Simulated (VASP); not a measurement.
# RbZnBr3 (Pm-3m) in VASP: notebook

RbZnBr3 is run at these levels: LDA; tasks: single point.

Program: VASP 6.6.1. These are calculated values, not measurements. Logs are shortened: lines on timing, memory, paths and dates and some standing lists are left out, and cuts for length are marked.

## 1. The cell of the first run

Symmetry: Pm-3m, No. 221, cubic system. The conventional cell has a = 5.400 Å, b = 5.400 Å, c = 5.400 Å, α = 90.00°, β = 90.00°, γ = 90.00°. Within 5.0 Å of Rb (site symmetry m-3m) lie 12 Br at 3.82 Å and 8 Zn at 4.68 Å. Within 3.6 Å of Zn (site symmetry m-3m) lie 6 Br at 2.70 Å. Within 3.6 Å of Br (site symmetry 4/mmm) lie 2 Zn at 2.70 Å.

## 2. Single point, LDA

File INCAR:

```
SYSTEM = RbZnBr3
ALGO = Normal
EDIFF = 1E-6
ENCUT = 500
GGA_COMPAT = .FALSE.
ISIF = 2
ISMEAR = 0
LASPH = .TRUE.
LCHARG = .TRUE.
LELF = .TRUE.
LREAL = .FALSE.
LVHAR = .TRUE.
LWAVE = .FALSE.
NBANDS = 29
NELM = 120
PREC = Accurate
SIGMA = 0.05
```

File KPOINTS:

```
k-points
0
G
  4 4 4
  0 0 0
```

File POSCAR:

```
RbZnBr3
1.0
    5.4000000000      0.0000000000      0.0000000000
    0.0000000000      5.4000000000      0.0000000000
    0.0000000000      0.0000000000      5.4000000000
Rb Zn Br
1 1 3
Direct
    0.0000000000      0.0000000000      0.0000000000
    0.5000000000      0.5000000000      0.5000000000
    0.5000000000      0.5000000000      0.0000000000
    0.5000000000      0.0000000000      0.5000000000
    0.0000000000      0.5000000000      0.5000000000
```

Potentials or basis: VASP PAW LDA potentials, release 64 (Rb_sv, Zn, Br).

Launch:

```sh
cat potpaw_LDA.64/Rb_sv/POTCAR potpaw_LDA.64/Zn/POTCAR potpaw_LDA.64/Br/POTCAR > POTCAR
mpirun -np 1 vasp_std > vasp.out
```

OUTCAR:

```text
SYSTEM = RbZnBr3
   EDIFF = 1E-6
   ENCUT = 500
   ISIF = 2
   ISMEAR = 0
   LASPH = .TRUE.
   LREAL = .FALSE.
   NELM = 120
   PREC = Accurate

 ion  position               nearest neighbor table
   1  0.000  0.000  0.000-   3 3.82   4 3.82   5 3.82   4 3.82   5 3.82   3 3.82   5 3.82   5 3.82
                             3 3.82   4 3.82   4 3.82   3 3.82
   2  0.500  0.500  0.500-   3 2.70   4 2.70   5 2.70   3 2.70   4 2.70   5 2.70
   3  0.500  0.500  0.000-   2 2.70   2 2.70   1 3.82   1 3.82   1 3.82   1 3.82
   4  0.500  0.000  0.500-   2 2.70   2 2.70   1 3.82   1 3.82   1 3.82   1 3.82
   5  0.000  0.500  0.500-   2 2.70   2 2.70   1 3.82   1 3.82   1 3.82   1 3.82

  LATTYP: Found a simple cubic cell.
 ALAT       =     5.4000000000

  Lattice vectors:

 A1 = (   5.4000000000,   0.0000000000,   0.0000000000)
 A2 = (   0.0000000000,   5.4000000000,   0.0000000000)
 A3 = (   0.0000000000,   0.0000000000,   5.4000000000)

Analysis of symmetry for initial positions (statically):
=====================================================================
 Subroutine PRICEL returns:
 Original cell was already a primitive cell.

 Routine SETGRP: Setting up the symmetry group for a
 simple cubic supercell.

 Subroutine GETGRP returns: Found 48 space group operations
 (whereof 48 operations were pure point group operations)
 out of a pool of 48 trial point group operations.

The static configuration has the point symmetry O_h .

Analysis of symmetry for dynamics (positions and initial velocities):
=====================================================================
 Subroutine PRICEL returns:
 Original cell was already a primitive cell.

 Routine SETGRP: Setting up the symmetry group for a
 simple cubic supercell.

 Subroutine GETGRP returns: Found 48 space group operations
 (whereof 48 operations were pure point group operations)
 out of a pool of 48 trial point group operations.

The dynamic configuration has the point symmetry O_h .

 Subroutine INISYM returns: Found 48 space group operations
 (whereof 48 operations are pure point group operations),
 and found     1 'primitive' translations

----------------------------------------------------------------------------------------

                                     Primitive cell

  volume of cell :     157.4640

  direct lattice vectors                    reciprocal lattice vectors
     5.400000000  0.000000000  0.000000000     0.185185185  0.000000000  0.000000000
     0.000000000  5.400000000  0.000000000     0.000000000  0.185185185  0.000000000
[... 81 lines left out ...]
   NFREE  =      0    steps in history (QN), initial steepest desc. (CG)
   ISIF   =      2    stress and relaxation
   ISYM   =      2    0-nonsym 1-usesym 2-fastsym
   POTIM  = 0.5000    time-step for ionic-motion
   TEBEG  =    0.0;   TEEND  =   0.0 temperature during run
   PSTRESS=    0.0 pullay stress
   NELECT =      42.0000    total number of electrons
   NUPDOWN=      -1.0000    fix difference up-down
   EMIN   =  10.00;   EMAX   =-10.00  energy-range for DOS
   EFERMI =   0.00;   METHOD = LEGACY
   ISMEAR =     0;   SIGMA  =   0.05  broadening in eV -4-tet -1-fermi 0-gaus
   EFERMI_NEDOS =   21; number of points for ismear=-14 and -15
   IALGO  =     38    algorithm
   IMIX   =      4    mixing-type and parameters
     AMIX     =   0.40;   BMIX     =  1.00
     AMIX_MAG =   1.60;   BMIX_MAG =  1.00
  volume/ion in A,a.u.               =      31.49       212.52
  Fermi-wavevector in a.u.,A,eV,Ry     =   1.053814  1.991421 15.109610  1.110525
  Thomas-Fermi vector in A             =   2.188951
   LORBIT       =      0    0 simple, 1 ext, 2 COOP (PROOUT), +10 PAW based schemes
   GGA     = CA    functional components
   LHFCALC =     F    Hartree Fock is set to
   AEXX    =    0.0000 exact exchange contribution
   IVDW    =     0    specifies the selected vdW correction
   LEPSILON=     F    determine dielectric tensor
   LRPA    =     F    only Hartree local field effects (RPA)
 non-spin polarized calculation
 Gauss-broadening in eV      SIGMA  =   0.05
  energy-cutoff  :      500.00
  volume of cell :      157.46
 maximum number of plane-waves:      4032
 NGX is ok and might be reduce to    40
   NGX = 19   NGY = 19   NGZ = 19

 number of electron      42.0000008 magnetization

 Free energy of the ion-electron system (eV)
  ---------------------------------------------------
  ext. energy  EPLUGINS =         0.00000000
  ---------------------------------------------------
  free energy    TOTEN  =       -14.79452857 eV

  energy without entropy =      -14.79254314  energy(sigma->0) =      -14.79353585

 E-fermi :  -0.5477     XC(G=0):  -8.6110

 val. band max:       -0.5867704389   @ k =   0.5000   0.5000   0.5000
 cond. band min:       0.7523347190   @ k =   0.2500   0.0000   0.0000
 fundamental gap:      1.3391051579
 Fermi energy:        -0.5477418888

 k-point     1 :       0.0000    0.0000    0.0000
  band No.  band energies     occupation
      1     -25.4962      2.00000
      2     -14.3004      2.00000
      3     -13.6254      2.00000
      4     -13.6254      2.00000
      5      -9.6531      2.00000
      6      -9.6531      2.00000
[... 309 lines left out ...]
     28       7.1123      0.00000
     29       7.1123      0.00000

------------------------ aborting loop because EDIFF is reached ----------------------------------------

  FORCE on cell =-STRESS in cart. coord.  units (eV):
  Direction    XX          YY          ZZ          XY          YZ          ZX
  --------------------------------------------------------------------------------------
  -------------------------------------------------------------------------------------
  Total       -4.1892302     -4.1892302     -4.1892302      0.0000000     -0.0000000      0.0000000
  in kB      -42.6249150    -42.6249150    -42.6249150      0.0000000     -0.0000000      0.0000000
  external PRESSURE =     -42.6249150 kB  Pullay stress =       0.0000000 kB

 VOLUME and BASIS-vectors are now :
 -----------------------------------------------------------------------------
  energy-cutoff  :      500.00
  volume of cell :      157.46
      direct lattice vectors                 reciprocal lattice vectors
     5.400000000  0.000000000  0.000000000     0.185185185  0.000000000  0.000000000
     0.000000000  5.400000000  0.000000000     0.000000000  0.185185185  0.000000000
     0.000000000  0.000000000  5.400000000     0.000000000  0.000000000  0.185185185

 POSITION                                       TOTAL-FORCE (eV/Angst)
 -----------------------------------------------------------------------------------
      0.00000      0.00000      0.00000         0.000000      0.000000      0.000000
      2.70000      2.70000      2.70000         0.000000      0.000000      0.000000
      2.70000      2.70000      0.00000         0.000000      0.000000      0.000000
      2.70000      0.00000      2.70000         0.000000      0.000000      0.000000
      0.00000      2.70000      2.70000         0.000000      0.000000      0.000000
 -----------------------------------------------------------------------------------
    total drift:                               -0.000000      0.000000     -0.000000

  FREE ENERGIE OF THE ION-ELECTRON SYSTEM (eV)
  ---------------------------------------------------
  free  energy   TOTEN  =       -14.7945285698 eV

  energy  without entropy=      -14.7925431401  energy(sigma->0) =      -14.79353585
```

OSZICAR:

```text
N       E                     dE             d eps       ncg     rms          rms(c)
DAV:   1     0.301912402594E+03    0.30191E+03   -0.18034E+04   580   0.134E+03
DAV:   2     0.155672751601E+02   -0.28635E+03   -0.27511E+03   693   0.284E+02
DAV:   3    -0.147918165879E+02   -0.30359E+02   -0.30219E+02   666   0.978E+01
DAV:   4    -0.156521792321E+02   -0.86036E+00   -0.85906E+00   926   0.165E+01
DAV:   5    -0.156635771975E+02   -0.11398E-01   -0.11393E-01   782   0.152E+00    0.527E+00
DAV:   6    -0.149010965470E+02    0.76248E+00   -0.13218E+00   774   0.254E+01    0.405E+00
DAV:   7    -0.148013067343E+02    0.99790E-01   -0.73986E-01   661   0.454E+00    0.163E+00
DAV:   8    -0.147959058905E+02    0.54008E-02   -0.57551E-02   721   0.201E+00    0.568E-01
DAV:   9    -0.147945820273E+02    0.13239E-02   -0.82789E-03   718   0.120E+00    0.104E-01
DAV:  10    -0.147945878350E+02   -0.58077E-05   -0.10374E-03   712   0.247E-01    0.728E-02
DAV:  11    -0.147945334085E+02    0.54427E-04   -0.35496E-04   788   0.224E-01    0.230E-02
DAV:  12    -0.147945282099E+02    0.51985E-05   -0.62843E-05   727   0.988E-02    0.686E-03
DAV:  13    -0.147945285698E+02   -0.35983E-06   -0.55058E-06   745   0.119E-02
   1 F= -.14794529E+02 E0= -.14793536E+02  d E =-.198543E-02
```

stdout:

```text
POSCAR found type information on POSCAR RbZnBr
 POSCAR found :  3 types and       5 ions
 scaLAPACK will be used
 LDA part: xc-table for (Slater(with rela. corr.)+CA(PZ))
 , standard interpolation
 POSCAR, INCAR and KPOINTS ok, starting setup
 FFT: planning ... GRIDC
 FFT: planning ... GRID_SOFT
 FFT: planning ... GRID
 WAVECAR not read
 entering main loop
```

Run time: 29 s. Hardware: 1 thread of Intel Xeon (Emerald Rapids), shared host; peak memory 0.22 GiB.

Results:

```yaml
Free_energy: -14.7945 eV
Pressure: -4.3 GPa
Band_gap_on_the_k_mesh: zero (bands 21 and 22 overlap by 0.17 eV)
```

Caveat: the cell stands under tension; semilocal functionals underestimate gaps, and a narrow one can read as zero.

## 3. Single point, LDA

This run uses another cell than the first one, of 26.46 Å³/atom.

File INCAR:

```
PREC = Accurate
ENCUT = 500
EDIFF = 1E-6
ISMEAR = 0
SIGMA = 0.05
LREAL = F
LASPH = T
NELM = 120
ALGO = Normal
ISIF = 2
LWAVE = F
LCHARG = F
GGA = CA
NBANDS = 29
GGA_COMPAT = F
```

File KPOINTS:

```
regular mesh
0
Gamma
  4 4 4
```

Changes to POSCAR since step 2:

```diff
@@ -2,5 +2,5 @@
 1.0
-    5.4000000000      0.0000000000      0.0000000000
-    0.0000000000      5.4000000000      0.0000000000
-    0.0000000000      0.0000000000      5.4000000000
+    5.0955441553      0.0000000000      0.0000000000
+    0.0000000000      5.0955441553      0.0000000000
+    0.0000000000      0.0000000000      5.0955441553
 Rb Zn Br
```

Potentials or basis: VASP PAW LDA potentials, release 64 (Rb_sv, Zn, Br).

Launch:

```sh
cat potpaw_LDA.64/Rb_sv/POTCAR potpaw_LDA.64/Zn/POTCAR potpaw_LDA.64/Br/POTCAR > POTCAR
mpirun -np 1 vasp_std > vasp.out
```

Wall time 26 s (1 thread of Intel Xeon 8481C, shared host); peak memory 0.21 GiB.

Results (log left out):

* Free energy: -15.1563 eV
* Pressure: 0.5 GPa
* Band gap on the k mesh: 0.13 eV (least direct gap 0.67 eV)

Levels at points of the mesh, in eV from the valence-band top:
| k point | band 17 | band 18 | band 19 | band 20 | band 21 | band 22 | band 23 | band 24 | band 25 | band 26 |
| --- | --- | --- | --- | --- | --- | --- | --- | --- | --- | --- |
| (0.00, 0.00, 0.00) | -1.01 | -1.01 | -0.54 | -0.54 | -0.54 | 0.13 | 4.41 | 5.46 | 5.46 | 6.43 |
| (0.50, 0.00, 0.00) | -1.39 | -1.32 | -1.32 | -0.83 | -0.83 | 3.63 | 6.15 | 6.67 | 7.42 | 7.43 |
| (0.50, 0.50, 0.00) | -1.54 | -1.48 | -1.48 | -0.24 | -0.04 | 5.48 | 6.06 | 6.06 | 7.42 | 7.97 |
| (0.50, 0.50, 0.50) | -0.22 | -0.22 | 0.00 | 0.00 | 0.00 | 4.99 | 4.99 | 4.99 | 5.46 | 7.68 |

Caveat: semilocal functionals underestimate gaps, and a narrow one can read as zero. A k mesh can miss the band edges.

The gap in the log of VASP goes by the Fermi energy; the results here count the filled bands.